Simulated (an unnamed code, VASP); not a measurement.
# ZrSi2N4: VASP beside the unnamed code, part 2 of 2

Aim: how closely do two programs agree when they are given the same cell, functional and k mesh? The cell is taken from a series of runs on this material, whose earlier steps may have relaxed, scaled, displaced or heated it; both programs get it as it stands.

VASP 6.6.1 and the unnamed code.

So far: The structure; the unnamed code: single point, HSE06.

### Step 3. VASP: single point, HSE06

Level of this step: HSE06; plane waves and PAW (Zr_sv, N, Si) (VASP).

The same cell, functional and mesh now go to VASP, with its own data sets.

Lines of VASP's logs that name or quote its potential files are left out.

The run reads the wave functions of an earlier VASP run, which isn't shown here.

Contents of INCAR:

```
SYSTEM = ZrSi2N4
PREC = Accurate
ENCUT = 520
EDIFF = 1E-06
NELM = 100
ISMEAR = 0
SIGMA = 0.01
LREAL = .FALSE.
ALGO = Normal
LHFCALC = .TRUE.
AEXX = 0.25
GGA = PE
HFSCREEN = 0.208
LASPH = .TRUE.
NBANDS = 27
PRECFOCK = Fast
LORBIT = 11
LWAVE = .FALSE.
LCHARG = .FALSE.
ISIF = 2
LDIPOL = .TRUE.
IDIPOL = 3
DIPOL = 0.5 0.5 0.5
LVHAR = .TRUE.
```

Contents of POSCAR:

```
ZrSi2N4
1.0
    3.0336477114      0.0000000000      0.0000000000
   -1.5168238557      2.6272159842      0.0000000000
    0.0000000000      0.0000000000     37.0000000000
Zr N Si
1 4 2
Direct
    0.0000000000      0.0000000000      0.5000000000
    0.3333333333      0.6666666667      0.5333980272
    0.6666666667      0.3333333333      0.4666019728
    0.6666666667      0.3333333333      0.5933432467
    0.3333333333      0.6666666667      0.4066567533
    0.3333333333      0.6666666667      0.5805043980
    0.6666666667      0.3333333333      0.4194956020
```

Contents of KPOINTS:

```
Automatic mesh
0
Gamma
6 6 1
0 0 0
```

The projector-augmented-wave data sets are Zr_sv, N and Si (PBE family, release 64).

Started as:

```bash
$ export OMP_NUM_THREADS=3
$ mpirun -np 1 vasp_std
```

Numbers of over 12 decimals in the logs are rounded to 6 here.

Log:

```text
[banner, memory and clock lines left out]
running    1 mpi-ranks, on    1 nodes
 distrk:  each k-point on    1 cores,    1 groups
 distr:  one band on    1 cores,    1 groups
 Offloading initialized ...    1 GPUs detected
 POSCAR found type information on POSCAR ZrN Si
 POSCAR found :  3 types and       7 ions
 LDA part: xc-table for (Slater+PW92), standard interpolation
 found WAVECAR, reading the header
 POSCAR, INCAR and KPOINTS ok, starting setup
 FFT: planning ... GRIDC
 FFT: planning ... GRID_SOFT
 FFT: planning ... GRID
 reading WAVECAR
 the WAVECAR file was read successfully
 initial charge from wavefunction
 entering main loop
       N       E                     dE             d eps       ncg     rms          rms(c)
DAV:   1    -0.713348086119E+02   -0.71335E+02   -0.17280E+00   448   0.822E+00    0.453E+00
DAV:   2    -0.713299284983E+02    0.48801E-02   -0.75059E-02   475   0.215E+00    0.318E+00
DAV:   3    -0.713241870319E+02    0.57415E-02   -0.26128E-02   451   0.957E-01    0.186E+00
DAV:   4    -0.713235578355E+02    0.62920E-03   -0.42883E-03   568   0.356E-01    0.106E+00
DAV:   5    -0.713230586124E+02    0.49922E-03   -0.95158E-04   475   0.190E-01    0.607E-01
DAV:   6    -0.713229494138E+02    0.10920E-03   -0.18261E-04   480   0.901E-02    0.344E-01
DAV:   7    -0.713229138335E+02    0.35580E-04   -0.41520E-05   478   0.421E-02    0.195E-01
DAV:   8    -0.713229094483E+02    0.43852E-05   -0.13760E-05   496   0.221E-02    0.111E-01
DAV:   9    -0.713229128916E+02   -0.34433E-05   -0.47924E-06   411   0.147E-02    0.629E-02
DAV:  10    -0.713229199468E+02   -0.70553E-05   -0.25765E-06   377   0.111E-02    0.353E-02
DAV:  11    -0.713229264775E+02   -0.65306E-05   -0.10496E-06   361   0.646E-03    0.203E-02
DAV:  12    -0.713229328072E+02   -0.63297E-05   -0.66246E-07   361   0.450E-03    0.116E-02
DAV:  13    -0.713229380139E+02   -0.52067E-05   -0.45474E-07   345   0.351E-03    0.684E-03
DAV:  14    -0.713229427678E+02   -0.47539E-05   -0.36099E-07   342   0.298E-03    0.413E-03
DAV:  15    -0.713229465329E+02   -0.37651E-05   -0.26750E-07   334   0.247E-03    0.269E-03
DAV:  16    -0.713229498413E+02   -0.33084E-05   -0.21289E-07   326   0.210E-03    0.199E-03
DAV:  17    -0.713229525580E+02   -0.27167E-05   -0.16822E-07   334   0.179E-03    0.164E-03
DAV:  18    -0.713229549574E+02   -0.23994E-05   -0.13929E-07   326   0.156E-03    0.146E-03
DAV:  19    -0.713229567608E+02   -0.18034E-05   -0.10951E-07   318   0.136E-03    0.135E-03
DAV:  20    -0.713229584750E+02   -0.17142E-05   -0.95423E-08   318   0.123E-03    0.126E-03
DAV:  21    -0.713229596412E+02   -0.11662E-05   -0.72222E-08   302   0.107E-03    0.119E-03
DAV:  22    -0.713229609262E+02   -0.12850E-05   -0.73039E-08   318   0.101E-03    0.113E-03
DAV:  23    -0.713229617390E+02   -0.81276E-06   -0.52004E-08   299   0.879E-04
   1 F= -.71322962E+02 E0= -.71322962E+02  d E =-.960369E-22
```

OUTCAR, selected parts (step 3):

```text
ion  position               nearest neighbor table
   1  0.000  0.000  0.500-   2 2.14   3 2.14   2 2.14   3 2.14   3 2.14   2 2.14   6 3.46   7 3.46
                             7 3.46   6 3.46   7 3.46   6 3.46
   2  0.333  0.667  0.533-   6 1.74   1 2.14   1 2.14   1 2.14
   3  0.667  0.333  0.467-   7 1.74   1 2.14   1 2.14   1 2.14
   4  0.667  0.333  0.593-   6 1.81   6 1.81   6 1.81
   5  0.333  0.667  0.407-   7 1.81   7 1.81   7 1.81
   6  0.333  0.667  0.581-   2 1.74   4 1.81   4 1.81   4 1.81   1 3.46   1 3.46   1 3.46
   7  0.667  0.333  0.419-   3 1.74   5 1.81   5 1.81   5 1.81   1 3.46   1 3.46   1 3.46

  LATTYP: Found a hexagonal cell.
 ALAT       =     3.0336477114
 C/A-ratio  =    12.1965381349

 Subroutine GETGRP returns: Found 12 space group operations
 (whereof 12 operations were pure point group operations)

The static configuration has the point symmetry D_3d.

 Found      7 irreducible k-points:

   k-points           NKPTS =      7   k-points in BZ     NKDIM =     36   number of bands    NBANDS=     27

   dimension x,y,z NGX =    24 NGY =   24 NGZ =  280
   dimension x,y,z NGXF=    48 NGYF=   48 NGZF=  560

   ENCUT  =  520.0 eV  38.22 Ry    6.18 a.u.   5.64  5.64 68.80*2*pi/ulx,y,z

   NELECT =      40.0000    total number of electrons

 k-points in reciprocal lattice and weights: Automatic mesh
   0.00000000  0.00000000  0.00000000       0.028
   0.16666667  0.00000000  0.00000000       0.167
   0.33333333  0.00000000  0.00000000       0.167
   0.50000000  0.00000000  0.00000000       0.083
   0.16666667  0.16666667  0.00000000       0.167
   0.33333333  0.16666667  0.00000000       0.333
   0.33333333  0.33333333  0.00000000       0.056

  exchange ACFDT corr.  =         0.00000000  see jH, gK, PRB 81, 115126

 dipolmoment           0.000000      0.000000     -0.000000 electrons x Angstroem

 average (electrostatic) potential at core
       1 -80.3282       2 -64.6672       3 -64.6672       4 -65.4525       5 -65.4525
       6 -88.5468       7 -88.5468

 E-fermi :  -3.5144

 k-point     1 :       0.0000    0.0000    0.0000
  band No.  band energies     occupation
    ...
     16      -6.2163      2.00000
     17      -6.0192      2.00000
     18      -4.9543      2.00000
     19      -3.5797      2.00000
     20      -3.5797      2.00000
     21       0.4847      0.00000
     22       1.1991      0.00000
     23       1.1991      0.00000
     24       1.8226      0.00000
     25       2.0900      0.00000
    ...

 k-point     2 :       0.1667    0.0000    0.0000
  band No.  band energies     occupation
    ...
     16      -6.0054      2.00000
     17      -5.9334      2.00000
     18      -4.8370      2.00000
     19      -4.7289      2.00000
     20      -4.0083      2.00000
     21       0.1673      0.00000
     22       1.5061      0.00000
     23       1.9661      0.00000
     24       2.6063      0.00000
     25       2.8949      0.00000
    ...

 k-point     3 :       0.3333    0.0000    0.0000
  band No.  band energies     occupation
    ...
     16      -6.0704      2.00000
     17      -6.0456      2.00000
     18      -5.1056      2.00000
     19      -4.5442      2.00000
     20      -4.1927      2.00000
     21      -1.0866      0.00000
     22       1.8454      0.00000
     23       2.4251      0.00000
     24       3.1060      0.00000
     25       3.4882      0.00000
    ...

  Total       -0.1100786     -0.1100786     -1.3147607      0.0000000      0.0000000      0.0000000
  in kB       -0.5980683     -0.5980683     -7.1432304      0.0000000      0.0000000      0.0000000
  external PRESSURE =      -2.7797890 kB  Pullay stress =       0.0000000 kB

  energy-cutoff  :      520.00
  volume of cell :      294.89
      direct lattice vectors                 reciprocal lattice vectors
     3.033647711  0.000000000  0.000000000     0.329636166  0.190315529 -0.000000000
    -1.516823856  2.627215984  0.000000000     0.000000000  0.380631058  0.000000000
     0.000000000  0.000000000 37.000000000     0.000000000 -0.000000000  0.027027027

 POSITION                                       TOTAL-FORCE (eV/Angst)
 -----------------------------------------------------------------------------------
      0.00000      0.00000     18.50000         0.000000      0.000000      0.000000
     -0.00000      1.75148     19.73573         0.000000      0.000000     -0.018545
      1.51682      0.87574     17.26427         0.000000      0.000000      0.018545
      1.51682      0.87574     21.95370        -0.000000      0.000000     -0.202884
     -0.00000      1.75148     15.04630        -0.000000     -0.000000      0.202884
     -0.00000      1.75148     21.47866         0.000000     -0.000000      0.039657
      1.51682      0.87574     15.52134        -0.000000      0.000000     -0.039657
 -----------------------------------------------------------------------------------
    total drift:                                0.000000      0.000000     -0.000000

  FREE ENERGIE OF THE ION-ELECTRON SYSTEM (eV)
  ---------------------------------------------------
  free  energy   TOTEN  =       -71.3229617390 eV

  energy  without entropy=      -71.3229617390  energy(sigma->0) =      -71.32296174

 vacuum level on the upper side and lower side of the slab         3.563         3.563

 total charge
# of ion       s       p       d       tot
------------------------------------------
    1        2.221   6.124   1.578   9.923
    2        1.253   2.633   0.000   3.886
    3        1.253   2.633   0.000   3.886
    4        1.213   2.612   0.000   3.825
    5        1.213   2.612   0.000   3.825
    6        0.667   0.897   0.000   1.564
    7        0.667   0.897   0.000   1.564
--------------------------------------------------
tot          8.487  18.408   1.578  28.473

[... 3 further parts left out ...]
```

### Step 4. Comparison

Known differences besides the potentials themselves: exact exchange at q = 0 is treated differently, which shows on coarse meshes; VASP keeps PBE cores, the unnamed code makes them for the functional; fixed occupations in the unnamed code, narrow Gaussian smearing in VASP; the unnamed code cuts the interaction across the vacuum, VASP repeats the sheet with a dipole correction (LDIPOL); the cutoff is 420 eV in the unnamed code and 520 eV in VASP; VASP takes a coarser grid for exact exchange (PRECFOCK = Fast). Total energies have different zeros and are not compared.

Compared:

| quantity | unnamed code | VASP | difference |
| --- | --- | --- | --- |
| gap on the k mesh (eV) | 1.986 | 1.983 | +0.003 |

A gap on the mesh is an upper bound, since the band edges may lie between its points. Where the cell holds vacuum, a pressure given here is an average over it and none of the material.

### Step 5. Summary of results

| Property | Result |
| --- | --- |
| difference in gap on the k mesh (single point, HSE06) | 0.0032 eV |

**Reading.** The difference in gap on the k mesh is 0.0032 eV (single point, HSE06), within the 0.08 eV picked in this series as the mark of a large difference. Such differences can come from data sets, numerical settings and the points named under the comparisons, not from the functional's error against experiment.

[Lines on the potential files, build, host, timing and source positions are cut from VASP's logs without a mark.]

[Logs are printed without paths, hosts, clocks, repeated set-up lines and the standing remarks that a program may print on its own settings, such as how far it seeks lower states.]

[Hosts, paths, dates, database ids (printed as entryN), source tags and the programs' standing remarks are cut or masked in the printed files.]

[VASP runs that did not converge can be left out without a line of their own.]
